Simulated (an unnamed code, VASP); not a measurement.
**CuF: VASP beside the unnamed code**

One calculation is typed for both programs; each brings its own data sets. How far apart do they land? The cell is generated by rule, not measured, and may not be a known phase. The cell is taken from a series of runs on this material, whose earlier steps may have relaxed, scaled, displaced or heated it; both programs get it as it stands.

Main program and level: unnamed code; plane waves, with VASP 6.6.1 beside it; PBEsol.

The structure was built from a prototype and need not be the compound's stable phase.

## (1) Set-up

The structure is trigonal, space group P321 (No. 150). Conventional cell: a = 4.715 Å, b = 4.715 Å, c = 6.470 Å, α = 90.00°, β = 90.00°, γ = 120.00°. Cu has 5 F at 1.97 to 2.34 Å nearest. Nearest to F lie 6 Cu at 2.18 to 2.34 Å. F has 3 Cu at 1.97 Å nearest. Nearest to F lie 6 Cu at 2.26 Å. Farther neighbours and most contacts between anions are not listed.

## (2) the unnamed code: single point, PBEsol, pair 1

The unnamed code runs on its default PAW (the set named soft_2) files.

With cell and atoms fixed, the geometry can't cause a difference; cores, projectors, grids and the points listed under the comparison can.

input.yaml reads:

```yaml
crystal:
  lattice:
    - [4.0836402963, -2.3576853681, 0.0]
    - [4.0836355711, 2.3576935525, 0.0]
    - [0.0, 0.0, 6.4699573338]
  atoms:
    - { symbol: Cu, position: [0.3014522558, 0.3492738889, -2.138e-07] }
    - { symbol: Cu, position: [0.6826071506, 0.6347851205, 0.0] }
    - { symbol: Cu, position: [0.0159394371, 0.0159415689, 2.138e-07] }
    - { symbol: Cu, position: [0.3652144109, 0.3173927778, 0.4999997862] }
    - { symbol: Cu, position: [0.6507261827, 0.6985482128, 0.5] }
    - { symbol: Cu, position: [-0.0159394371, -0.0159415689, 0.5000002138] }
    - { symbol: F, position: [0.6666666667, 0.3333333333, 0.2499997133] }
    - { symbol: F, position: [0.0, 0.6666666667, 0.2500001388] }
    - { symbol: F, position: [0.3333333333, 0.0, 0.250000148] }
    - { symbol: F, position: [1.0, 0.3333333333, 0.6572636852] }
    - { symbol: F, position: [0.3333333333, 0.6666666667, 0.7499987398] }
    - { symbol: F, position: [0.6666666667, 0.0, 0.8427342108] }
kpoints:
  mp_grid: { grid: [9, 9, 6] }
hamiltonian:
  xc: pbesol
scf:
  occupations: { method: methfessel_paxton, width: 0.2 }
output:
  forces: true
  stress: true
  eigenvalues: true
```

The run is started by

```console
dft run input.yaml --threads 4 --pin off --max-ram 7168MiB --backend cpu --events-out ev --progress --plain --runs-dir out
```

Numbers of over 12 decimals in the logs are rounded to 6 here.

Log:

```text
Warning: the atoms were moved onto the symmetric positions of the space group found under crystal.symmetry.tolerance 1.0e-5 (fractional; no operation is sought that the atoms, as they stand in a round, miss by more than twice it, and no atom is moved by as much as it), and the run uses the moved positions. Before a round's move an operation carried an atom to 1.27e-5 Å from where it should land, the largest such dist [...]
Engine: dft, aarch64-unknown-linux-gnu
Pseudopotentials: kind: paw
Pseudopotential: Cu, paw, valence charge 19, recommended cutoff 420 eV (normal), Cu.paw
Pseudopotential: F, paw, valence charge 7, recommended cutoff 420 eV (normal), F.paw
Functional definition: PBEsol
  exchange = pbesol_x
  correlation = pbesol_c
Crystal: 12 atoms, lattice volume = 124.585 Å³
Basis set: ecut = 420 eV, 2427 PW (Γ), exchange–correlation on 64×64×90 points (8 copies of the dense FFT grid, shifted against one another)
Bands: 94, of which v1, the nominal top of the filled ones, is band 78 counted from 1 (77 counted from 0)
Symmetry: 6 space group operations
Space group: P321 (ITA 150), of the structure as read, at distance tolerance 5.0e-5 Å
k-points: 62 of 486 (time reversal used)
Non-local potential: Cu, projectors of the file, l = 0: 3, l = 1: 2, l = 2: 3, l = 3: 1
Non-local potential: F, projectors of the file, l = 0: 2, l = 1: 2, l = 2: 1
PAW form: soft (Blöchl's): semilocal exchange-correlation on the pseudo side does not see the compensation charge
PAW frozen core: Cu, regenerated for the run's functional, and the local potential with it (the file was generated under x = pbe(κ = 0.804, μ = 0.219515), c = pbe(β = 0.066725))
PAW frozen core: F, regenerated for the run's functional, and the local potential with it (the file was generated under x = pbe(κ = 0.804, μ = 0.219515), c = pbe(β = 0.066725))
PAW one-centre angular grid: Cu, 590 points (default); XC on 64 Gauss nodes
PAW one-centre angular grid: F, 110 points (default); XC on 64 Gauss nodes
Initial density: superposition of atomic densities (neutral atoms: chi_scale 0, normalization atom), corrected by the library's trained network
Initial wavefunctions: pseudopotential atomic-orbital guess
Functional: x = pbesol(κ = 0.804, μ = 0.123457), c = pbesol(β = 0.046)
SCF iter   1: F=—  HF=-44327.788485 eV  |F-HF|=—  |Δ(HF+E_count)|=         —  Δρ=2.23e-2  dr2=3.88e-1  ethr=1.77e-3  ⟨swp⟩=4.7  Hψ=18000  notcnv=0  defer=17
preconditioner: auto → LDOS  [metal: Δε(μ)=0.008 eV  Ē_g=12.542 eV  σ=0.200 eV  W_gap=0.03  n_scr=40 (ndim 8)  ℏωp=34.6 eV  f_vac=0.021  D(μ)=6.03/eV (n_scr^D=54)  β→1.0]
SCF iter   2: F=—  HF=-44328.071765 eV  |F-HF|=—  |Δ(HF+E_count)|=   2.83e-1  S|Δr|=    0.00e0  Δρ=4.59e-2  dr2=1.39e0  ethr=2.48e-4  ⟨swp⟩=2.0  Hψ=12003  notcnv=0  defer=583  recentre
SCF iter   3: F=—  HF=-44327.678235 eV  |F-HF|=—  |Δ(HF+E_count)|=   3.94e-1  S|Δr|=    0.00e0  Δρ=5.83e-3  dr2=3.25e-2  ethr=2.48e-4  ⟨swp⟩=2.0  Hψ=10490  notcnv=0  defer=583
SCF iter   4: F=—  HF=-44327.669616 eV  |F-HF|=—  |Δ(HF+E_count)|=   8.62e-3  S|Δr|=    0.00e0  Δρ=3.08e-3  dr2=8.56e-3  ethr=2.09e-5  ⟨swp⟩=2.0  Hψ=9249  notcnv=0  defer=356
SCF iter   5: F=—  HF=-44327.668000 eV  |F-HF|=—  |Δ(HF+E_count)|=   1.62e-3  S|Δr|=    0.00e0  Δρ=8.19e-4  dr2=5.88e-4  ethr=5.49e-6  ⟨swp⟩=2.0  Hψ=7023  notcnv=0  defer=356
SCF iter   6: F=—  HF=-44327.667906 eV  |F-HF|=—  |Δ(HF+E_count)|=   9.38e-5  S|Δr|=    0.00e0  Δρ=1.89e-4  dr2=2.58e-5  ethr=3.77e-7  ⟨swp⟩=2.0  Hψ=8144  notcnv=0  defer=356
SCF iter   7: F=—  HF=-44327.667920 eV  |F-HF|=—  |Δ(HF+E_count)|=   1.36e-5  S|Δr|=    0.00e0  Δρ=4.00e-5  dr2=2.00e-6  ethr=1.66e-8  ⟨swp⟩=2.6  Hψ=9025  notcnv=0  defer=356
SCF iter   8: F=—  HF=-44327.667920 eV  |F-HF|=—  |Δ(HF+E_count)|=   2.96e-7  S|Δr|=    0.00e0  Δρ=1.58e-5  dr2=2.59e-7  ethr=1.28e-9  ⟨swp⟩=2.0  Hψ=8425  notcnv=0  defer=356
SCF iter   9: F=-44327.667920 eV  HF=-44327.667920 eV  |F-HF|=3.72e-9  |Δ(HF+E_count)|=   5.97e-8  S|Δr|=    0.00e0  Δρ=3.09e-6  dr2=7.65e-9  ethr=6.41e-11  ⟨swp⟩=8.4  Hψ=26135  notcnv=0
SCF 1 converged in 9 iterations: F = -44327.667920 eV  dr2 = 7.65e-9
  greatest PAW one-centre occupation: 1.000 electrons in one spin orbital (limit 2), on the Cu atom at site 5 (counted from 0), in its partial waves of l = 0
SCF converged after 9 iterations
Stability not checked: this state was not tested for a lower state beside it, because cold or Methfessel-Paxton smearing, or corrected tetrahedra, fill the levels in a way that the test cannot read (fill_not_monotonic; see scf.lower_state_search)
Free energy (F): -44327.667920 eV
Harris-Foulkes:  -44327.667920 eV  (|F-HF|=3.72e-9)
Internal energy: -44327.694872 eV  (E = F + TS)
E sigma→0 (E₀):  -44327.674658 eV
Entropy (-TS):   0.026952 eV (2.246 meV/atom)
Fermi energy:    11.278784 eV
--- Per-component energies (eV) ---
  E_band       = -2606.368539
  E_kinetic    = 3035.872216
  E_local      = -30084.849170  (includes V_loc(G=0)·N_el)
  E_nonlocal   = 2894.946684
  E_hartree    = 13034.638193
  E_xc         = -989.398570
  E_vxc        = -1279.292370  (∫ρ·V_xc dr)
  E_paw        = -11001.526052  (= ΣΔE_a)
  E_vpaw       = -3242.333829  (= ΣTr[D̂ρ^β])
  E_aug_tail   = 0.014061  (compensation charges beyond the density's cutoff)
  E_ewald      = -21218.884104
  E_core_change = 1.491869  (= ΣΔE_core)
  E_smearing   = 0.026952  (= −TS)
  E_closure    = 0.000000  (closes the sum)
  Σ components = -44327.667920   (vs F -44327.667920, Δ=0.00e0)
--- Forces (eV/Å), atoms counted from 1 ---
  atom   1  Cu     0.05267449     0.66721364     0.52416474
  atom   2  Cu    -0.60416120    -0.28798937     0.52416474
  atom   3  Cu     0.55148671    -0.37922426     0.52416474
  atom   4  Cu     0.60416178    -0.28798816    -0.52416474
  atom   5  Cu    -0.05267582     0.66721353    -0.52416474
  atom   6  Cu    -0.55148595    -0.37922537    -0.52416474
  atom   7  F     -0.00000015     0.14848601    -0.00000000
  atom   8  F      0.12859273    -0.07424288     0.00000000
  atom   9  F     -0.12859259    -0.07424314    -0.00000000
  atom  10  F      0.00000000     0.00000000     0.54424057
  atom  11  F      0.00000000    -0.00000000     0.00000000
  atom  12  F     -0.00000000    -0.00000000    -0.54424057
  max |Σ_I F_I| component: 1.11e-16 eV/Å
--- Stress (GPa, compression-positive) ---
        5.623404       0.000000       0.000000
        0.000000       5.623404      -0.000000
        0.000000      -0.000000       3.266097
  P = ⅓ Tr σ = 4.8376 GPa (48.376 kbar)
--- Band table (eV; the first three rows and the last of 62) ---
  k-point 0: bands = [... 74 lower, 10.7311, 10.9887, 11.0335, 11.1175, 11.1175, 13.9509, 16.1616, 17.5347, ... 12 higher]
  k-point 1: bands = [... 74 lower, 10.7474, 11.0432, 11.0739, 11.1489, 11.1672, 13.5161, 16.4102, 17.3283, ... 12 higher]
  k-point 2: bands = [... 74 lower, 10.8050, 11.1356, 11.2228, 11.2367, 11.2402, 12.6629, 16.6470, 17.1526, ... 12 higher]
  k-point 61: bands = [... 74 lower, 10.8457, 10.8798, 10.9914, 10.9914, 13.1399, 13.1399, 13.9812, 14.2020, ... 12 higher]
```

Elapsed: 18 s, on 4 threads of Arm Neoverse V2, shared host; peak memory 0.83 GiB.

The column dr2 measures how far the density is from self-consistency, as an energy; F and HF (Harris–Foulkes) agree once it is small.

The run ends at a pressure of 4.84 GPa, with forces up to 0.85 eV/Å.

## (3) VASP: single point, PBEsol, pair 1

The same cell, functional, mesh and smearing now go to VASP, with its own data sets.

Lines of VASP's logs that name or quote its potential files are left out.

INCAR reads:

```
SYSTEM = CuF
PREC = Accurate
ENCUT = 600
EDIFF = 1E-06
NELM = 120
ISMEAR = 1
SIGMA = 0.2
LREAL = .FALSE.
ALGO = Normal
GGA = PS
NBANDS = 66
LASPH = .TRUE.
LORBIT = 11
LWAVE = .FALSE.
LCHARG = .FALSE.
ISIF = 2
GGA_COMPAT = .FALSE.
KPAR = 2
```

POSCAR reads:

```
CuF
1.0
    4.0836402963     -2.3576853681      0.0000000000
    4.0836355711      2.3576935525      0.0000000000
    0.0000000000      0.0000000000      6.4699573338
Cu F
6 6
Direct
    0.3014522558      0.3492738889      0.9999997862
    0.6826071506      0.6347851205      0.0000000000
    0.0159394371      0.0159415689      0.0000002138
    0.3652144109      0.3173927778      0.4999997862
    0.6507261827      0.6985482128      0.5000000000
    0.9840605629      0.9840584311      0.5000002138
    0.6666666667      0.3333333333      0.2499997133
    0.0000000000      0.6666666667      0.2500001388
    0.3333333333      0.0000000000      0.2500001480
    0.0000000000      0.3333333333      0.6572636852
    0.3333333333      0.6666666667      0.7499987398
    0.6666666667      0.0000000000      0.8427342108
```

KPOINTS reads:

```
Automatic mesh
0
Gamma
9 9 6
0 0 0
```

Potentials, in the order of the species: Cu and F (PBE family, release 64).

The run is started by

```console
mpirun -np 2 vasp_std
```

Log:

```text
[banner, memory and clock lines left out]
running    2 mpi-ranks, on    1 nodes
 distrk:  each k-point on    1 cores,    2 groups
 distr:  one band on    1 cores,    1 groups

 POSCAR found type information on POSCAR CuF
 POSCAR found :  2 types and      12 ions
|                                                                             |
|               ----> ADVICE to this user running VASP <----                  |
|                                                                             |
|     You enforced a specific xc type in the INCAR file but a different       |
|     [... a line on the potential file left out ...]
|     I HOPE YOU KNOW WHAT YOU ARE DOING!                                     |
|                                                                             |

 LDA part: xc-table for (Slater+PW92), standard interpolation
 POSCAR, INCAR and KPOINTS ok, starting setup
 FFT: planning ... GRIDC
 FFT: planning ... GRID_SOFT
 FFT: planning ... GRID
 WAVECAR not read
 entering main loop
       N       E                     dE             d eps       ncg     rms          rms(c)
DAV:   1     0.164970355251E+04    0.16497E+04   -0.52095E+04  8320   0.294E+03
DAV:   2     0.349369200763E+03   -0.13003E+04   -0.12242E+04  8184   0.714E+02
DAV:   3    -0.709523681018E+01   -0.35646E+03   -0.33737E+03  9154   0.342E+02
DAV:   4    -0.517368725239E+02   -0.44642E+02   -0.43101E+02 12660   0.132E+02
DAV:   5    -0.528455483836E+02   -0.11087E+01   -0.11015E+01 12644   0.267E+01    0.173E+01
DAV:   6    -0.501068979906E+02    0.27387E+01   -0.54974E+01 12160   0.953E+01    0.132E+01
DAV:   7    -0.470237662457E+02    0.30831E+01   -0.14149E+01 11304   0.672E+01    0.380E+00
DAV:   8    -0.470548352061E+02   -0.31069E-01   -0.19134E+00 12848   0.834E+00    0.144E+00
DAV:   9    -0.470069986115E+02    0.47837E-01   -0.75897E-02 12052   0.349E+00    0.436E-01
DAV:  10    -0.470050833712E+02    0.19152E-02   -0.26644E-02 12896   0.162E+00    0.150E-01
DAV:  11    -0.470052899547E+02   -0.20658E-03   -0.48229E-03 11548   0.587E-01    0.104E-01
DAV:  12    -0.470052281467E+02    0.61808E-04   -0.29228E-04 12256   0.125E-01    0.555E-02
DAV:  13    -0.470052193524E+02    0.87943E-05   -0.35561E-04 13480   0.216E-01    0.222E-02
DAV:  14    -0.470052167367E+02    0.26157E-05   -0.50354E-05 12752   0.735E-02    0.943E-03
DAV:  15    -0.470052166451E+02    0.91542E-07   -0.12223E-05 10576   0.268E-02    0.539E-03
DAV:  16    -0.470052162948E+02    0.35038E-06   -0.17255E-06  5472   0.156E-02
   1 F= -.47005216E+02 E0= -.47014121E+02  d E =0.267146E-01
```

Parts of OUTCAR (step 3):

```text
ion  position               nearest neighbor table
   1  0.301  0.349  1.000-  12 1.97   8 2.18   9 2.26  11 2.26   7 2.34   3 2.53   2 2.53   2 2.73
                             3 2.73
   2  0.683  0.635  0.000-  12 1.97   7 2.18   8 2.26  11 2.26   9 2.34   3 2.53   1 2.53   1 2.73
                             3 2.73
   3  0.016  0.016  0.000-  12 1.97   9 2.18   7 2.26  11 2.26   8 2.34   2 2.53   1 2.53   1 2.73
                             2 2.73
   4  0.365  0.317  0.500-  10 1.97   7 2.18  11 2.26   9 2.26   8 2.34   5 2.53   6 2.53   6 2.73
                             5 2.73
   5  0.651  0.699  0.500-  10 1.97   9 2.18  11 2.26   8 2.26   7 2.34   4 2.53   6 2.53   6 2.73
                             4 2.73
   6  0.984  0.984  0.500-  10 1.97   8 2.18  11 2.26   7 2.26   9 2.34   5 2.53   4 2.53   4 2.73
                             5 2.73
   7  0.667  0.333  0.250-   2 2.18   4 2.18   3 2.26   6 2.26   1 2.34   5 2.34
   8  0.000  0.667  0.250-   6 2.18   1 2.18   5 2.26   2 2.26   4 2.34   3 2.34
   9  0.333  0.000  0.250-   5 2.18   3 2.18   4 2.26   1 2.26   6 2.34   2 2.34
  10  0.000  0.333  0.657-   4 1.97   5 1.97   6 1.97
  11  0.333  0.667  0.750-   6 2.26   4 2.26   5 2.26   1 2.26   2 2.26   3 2.26
  12  0.667  0.000  0.843-   3 1.97   1 1.97   2 1.97

  LATTYP: Found a hexagonal cell.
 ALAT       =     4.7153789206
 C/A-ratio  =     1.3720970133

 Subroutine GETGRP returns: Found  6 space group operations
 (whereof  1 operations were pure point group operations)

The static configuration has the point symmetry C_1 .
 The point group associated with its full space group is D_3 .

 Found     62 irreducible k-points:

   k-points           NKPTS =     62   k-points in BZ     NKDIM =     62   number of bands    NBANDS=     66

   dimension x,y,z NGX =    40 NGY =   40 NGZ =   54
   dimension x,y,z NGXF=    80 NGYF=   80 NGZF=  108

   ENCUT  =  600.0 eV  44.10 Ry    6.64 a.u.   9.42  9.42 12.92*2*pi/ulx,y,z

   NELECT =     108.0000    total number of electrons

 k-points in reciprocal lattice and weights: Automatic mesh
   0.00000000  0.00000000  0.00000000       0.002
   0.11111111 -0.00000000  0.00000000       0.012
   0.22222222 -0.00000000  0.00000000       0.012
   0.33333333  0.00000000  0.00000000       0.012
   0.44444444 -0.00000000  0.00000000       0.012
   0.22222222  0.11111111  0.00000000       0.012
   0.33333333  0.11111111  0.00000000       0.025
   0.44444444  0.11111111  0.00000000       0.025
  -0.44444444  0.11111111  0.00000000       0.012
[...]
-0.44444444  0.22222222  0.50000000       0.025
  -0.33333333  0.33333333  0.50000000       0.004

 average (electrostatic) potential at core
       1 -64.7776       2 -64.7776       3 -64.7776       4 -64.7781       5 -64.7780
       6 -64.7780       7 -75.1252       8 -75.1252       9 -75.1252      10 -75.8744
      11 -75.2328      12 -75.8741

 E-fermi :   4.8687

 k-point     1 :       0.0000    0.0000    0.0000
  band No.  band energies     occupation
    ...
     51       4.3183      2.00070
     52       4.5748      2.05795
     53       4.6215      2.07087
     54       4.7084      1.98095
     55       4.7084      1.98091
     56       7.5448     -0.00000
     57       9.7560      0.00000
     58      11.1294      0.00000
     59      11.1482      0.00000
     60      11.6833      0.00000
    ...

 k-point     2 :       0.1111   -0.0000    0.0000
  band No.  band energies     occupation
    ...
     51       4.3432      2.00128
     52       4.5891      2.06367
     53       4.5996      2.06711
     54       4.6936      2.01393
     55       4.7292      1.91796
     56       7.5183     -0.00000
     57       9.7936      0.00000
     58      10.2574      0.00000
     59      10.3502      0.00000
     60      11.6885      0.00000
    ...

 k-point     3 :       0.2222   -0.0000    0.0000
  band No.  band energies     occupation
    ...
     51       4.4241      2.00729
     52       4.5726      2.05702
     53       4.5958      2.06597
     54       4.7447      1.85772
     55       4.8376      1.25995
     56       7.4142     -0.00000
     57       8.8477     -0.00000
     58       9.3521      0.00000
     59      10.6260      0.00000
     60      11.1153      0.00000
    ...

  Total        4.5415573      4.5415573      2.5222022      0.0000000     -0.0000000      0.0000000
  in kB       58.4050152     58.4050152     32.4358465      0.0000000     -0.0000000      0.0000000
  external PRESSURE =      49.7486256 kB  Pullay stress =       0.0000000 kB

  energy-cutoff  :      600.00
  volume of cell :      124.58
      direct lattice vectors                 reciprocal lattice vectors
     4.083640296 -2.357685368  0.000000000     0.122440059 -0.212071912  0.000000000
     4.083635571  2.357693552  0.000000000     0.122439634  0.212072157  0.000000000
     0.000000000  0.000000000  6.469957334     0.000000000  0.000000000  0.154560525

 POSITION                                       TOTAL-FORCE (eV/Angst)
 -----------------------------------------------------------------------------------
      2.65733      0.11275      6.46996         0.052445      0.705852      0.541338
      5.37975     -0.11274      0.00000        -0.637508     -0.307507      0.541338
      0.13019      0.00001      0.00000         0.585063     -0.398344      0.541338
      2.78752     -0.11275      3.23498         0.637509     -0.307506     -0.541338
      5.50995      0.11276      3.23498        -0.052446      0.705852     -0.541338
      8.03709      0.00000      3.23498        -0.585062     -0.398346     -0.541338
      4.08364     -0.78589      1.61749        -0.000000      0.147656     -0.000000
      2.72242      1.57180      1.61749         0.127874     -0.073828     -0.000000
      1.36121     -0.78590      1.61749        -0.127874     -0.073828     -0.000000
      1.36121      0.78590      4.25247        -0.000000     -0.000000      0.638837
      4.08364      0.78590      4.85246        -0.000000     -0.000000     -0.000000
      2.72243     -1.57179      5.45245        -0.000000     -0.000000     -0.638837
 -----------------------------------------------------------------------------------
    total drift:                               -0.002697      0.051220      0.048337

  FREE ENERGIE OF THE ION-ELECTRON SYSTEM (eV)
  ---------------------------------------------------
  free  energy   TOTEN  =       -47.0052162948 eV

  energy  without entropy=      -47.0319309015  energy(sigma->0) =      -47.01412116

 total charge
# of ion       s       p       d       tot
------------------------------------------
    1        0.283   0.230   9.333   9.846
    2        0.283   0.230   9.333   9.846
    3        0.283   0.230   9.333   9.846
    4        0.283   0.230   9.333   9.846
    5        0.283   0.230   9.333   9.846
    6        0.283   0.230   9.333   9.846
    7        1.744   4.275   0.000   6.019
    8        1.744   4.275   0.000   6.019
    9        1.744   4.275   0.000   6.019
   10        1.740   4.310   0.000   6.050
   11        1.746   4.269   0.000   6.015
   12        1.740   4.310   0.000   6.050
--------------------------------------------------
tot         12.158  27.092  56.000  95.250

[... 3 further parts left out ...]
```

This run has no spin polarisation, so a moment on Cu, if there is one, isn't seen. Oxides and halides of Cu are often magnetic insulators, and a metal at this level, without U or exact exchange, may be an artefact.

(Part 1 of 2 ends here.)

[Lines on the potential files, build, host, timing and source positions are cut from VASP's logs without a mark.]

[Logs are printed without paths, hosts, clocks, repeated set-up lines and the standing remarks that a program may print on its own settings, such as how far it seeks lower states.]

[Hosts, paths, dates, database ids (printed as entryN), source tags and the programs' standing remarks are cut or masked in the printed files.]

[VASP runs that did not converge can be left out without a line of their own.]
